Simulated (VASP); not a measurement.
Computed with PBE GGA, VASP's PBE PAW potentials (set 64) (plane waves; VASP).

Input for VASP

### POSCAR
```
MoSi2
4.549730
 -0.3569992082   0.3534645626   0.8646470753
  0.3569992082  -0.3534645626   0.8646470753
  0.3569992082   0.3534645626  -0.8646470753
Si Mo
2 1
Cartesian
 -0.0000000000  -0.0000000000   1.1498111279
  0.0000000000   0.0000000000   0.5794830227
  0.0000000000   0.0000000000   0.0000000000
```

INCAR:
```
! general
SYSTEM =MoSi2
PREC   =Accurate
ENCUT  =480
LREAL  =.FALSE.
LASPH  =.TRUE.

! electronic loop
EDIFF  =1E-7
NELM   =100
ALGO   =Normal
LMAXMIX=4

! smearing
ISMEAR =1
SIGMA  =0.1

! functional
GGA    =PE

! ions
ISIF   =2

! output
LWAVE  =.FALSE.
LCHARG =.FALSE.
```

### KPOINTS
```
Automatic
0
G
12 12 12
```

POTCAR, in this order: Si Mo_sv (PBE.64 set). Program: vasp_std.

**Question.** Predict the energy per atom (σ→0), pressure, band gap (on the k-mesh).

**Answer.** 
```json
{
  "energy per atom (σ→0)": "-7.752 eV/atom",
  "band gap (on the k-mesh)": "none (metal, semimetal or under 0.01 eV)",
  "pressure": "-1.56 GPa"
}
```

**OSZICAR**
```
...
DAV:   9    -0.232565008277E+02    0.65658E-03   -0.22941E-03 10311   0.431E-01    0.254E-01
DAV:  10    -0.232564707109E+02    0.30117E-04   -0.76843E-04 10101   0.260E-01    0.582E-02
DAV:  11    -0.232564549913E+02    0.15720E-04   -0.31516E-04  9849   0.140E-01    0.439E-02
DAV:  12    -0.232564484215E+02    0.65698E-05   -0.32194E-05  9584   0.416E-02    0.110E-02
DAV:  13    -0.232564479587E+02    0.46281E-06   -0.16568E-06 11025   0.787E-03    0.120E-03
DAV:  14    -0.232564478585E+02    0.10017E-06   -0.54701E-08  5173   0.168E-03    0.892E-04
DAV:  15    -0.232564478264E+02    0.32080E-07   -0.41124E-09  4529   0.475E-04
   1 F= -.23256448E+02 E0= -.23256273E+02  d E =-.523239E-03
```

The compound is MoSi2 in the MoSi2 type structure. This cell was strained or had an atom moved on purpose.
